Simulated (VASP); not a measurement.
An input for Quantum ESPRESSO's pw.x (written as the equivalent of a VASP run, and not itself run):

```
&CONTROL
  calculation = 'scf'
  pseudo_dir = './pseudo'
  outdir = './out'
  tprnfor = .true.
  tstress = .true.
/
&SYSTEM
  ibrav = 0
  nat = 2
  ntyp = 1
  ecutwfc = 72
  occupations = 'smearing'
  smearing = 'methfessel-paxton'
  degauss = 0.00735
  input_dft = 'pbe'
/
&ELECTRONS
  conv_thr = 7.3e-09
  electron_maxstep = 100
/
ATOMIC_SPECIES
  Sn 118.710 Sn.upf
CELL_PARAMETERS angstrom
     0.0000000    3.3262223    3.3262223
     3.2596978    0.0000000    3.3262223
     3.2596978    3.3262223    0.0000000
ATOMIC_POSITIONS crystal
  Sn   0.0000000  0.0000000  0.0000000
  Sn   0.2500000  0.2500000  0.2500000
K_POINTS automatic
  10 10 10 0 0 0
```

Translate this input to VASP (INCAR, KPOINTS, POSCAR, choice of POTCAR).

This is not unique; one that fits is 
File POSCAR:
```
Sn
3.3262220
  0.0000000000   1.0000000823   1.0000000823
  0.9800000807   0.0000000000   1.0000000823
  0.9800000807   1.0000000823   0.0000000000
Sn
2
Direct
  0.0000000000   0.0000000000   0.0000000000
  0.2500000000   0.2500000000   0.2500000000
```

File KPOINTS:
```
kpoints
0
G
  10 10 10
```

INCAR:
```
SYSTEM = Sn
PREC = Accurate; ENCUT = 480; LREAL = .False.
LASPH = .True.
EDIFF = 1E-7; NELM = 100; ALGO = Normal
LMAXMIX = 4
ISMEAR = 1; SIGMA = 0.1
GGA = PE
ISIF = 2
LWAVE = .False.; LCHARG = .False.
```

POTCAR, in this order: Sn_d (PBE.64 set). Program: vasp_std.

The two are equivalent in intent, not identical: the potentials are each code's own (VASP's PAW set, PseudoDojo norm-conserving files in pw.x), so ENCUT and ecutwfc are chosen apart and not converted; conv_thr bounds pw.x's estimated SCF error, while EDIFF bounds the energy change between steps.

The compound is Sn in the diamond structure, grey tin, stable below 13 °C. This cell was strained or had an atom moved on purpose.
